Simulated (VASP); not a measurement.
VASP runs on InAs (a trial cell in the PtS structure, space group P4_2/mmc) share one base input (PBE GGA, plane waves, VASP's PBE PAW potentials (set 64)) and change the settings named in each case.

File POSCAR:
```
InAs
1.0
  3.9529740000   0.0000000000   0.0000000000
  0.0000000000   3.9529740000   0.0000000000
  0.0000000000   0.0000000000   6.9604240000
In As
2 2
direct
  0.0000000000   0.5000000000   0.0000000000
  0.5000000000   0.0000000000   0.5000000000
  0.0000000000   0.0000000000   0.2500000000
  0.0000000000   0.0000000000   0.7500000000
```

**KPOINTS**
```
Automatic mesh
0
G
 5 5 3
```

**INCAR**
```
SYSTEM = InAs
PREC = Accurate
ENCUT = 400
EDIFF = 1E-6
NELM = 100
ALGO = Normal
LREAL = .FALSE.
LASPH = .TRUE.
ISMEAR = 0
SIGMA = 0.05
GGA = PE
LMAXMIX = 4
LWAVE = .FALSE.
LCHARG = .FALSE.
ISIF = 2
```

POTCAR, in this order: In_d As (PBE.64 set). Program: vasp_std.

| change | E(σ→0) (eV/atom) | pressure (GPa) | −TS (eV) | electronic steps |
|---|---|---|---|---|
| base run | -3.3494 | 6.21 | -0.0081 | 13 |
| AMIX = 0.05, BMIX = 3.0, IMIX = 1 (not converged) | -3.3497 | 6.96 | -0.0077 | 100 |
| AMIX = 1.0, BMIX = 3.0, IMIX = 4 | -3.3494 | 6.20 | -0.0081 | 13 |
| AMIX = 0.2, BMIX = 1.0, IMIX = 1 | -3.3494 | 6.38 | -0.0081 | 24 |
| AMIX = 0.6, BMIX = 3.0, IMIX = 4 | -3.3494 | 6.19 | -0.0081 | 15 |
| AMIX = 1.0, BMIX = 3.0, IMIX = 1 | -3.3494 | 6.22 | -0.0081 | 18 |

The structure was generated: InAs was put into the PtS type (P4_2/mmc), which need not be its known phase. The cell was not relaxed at this level.
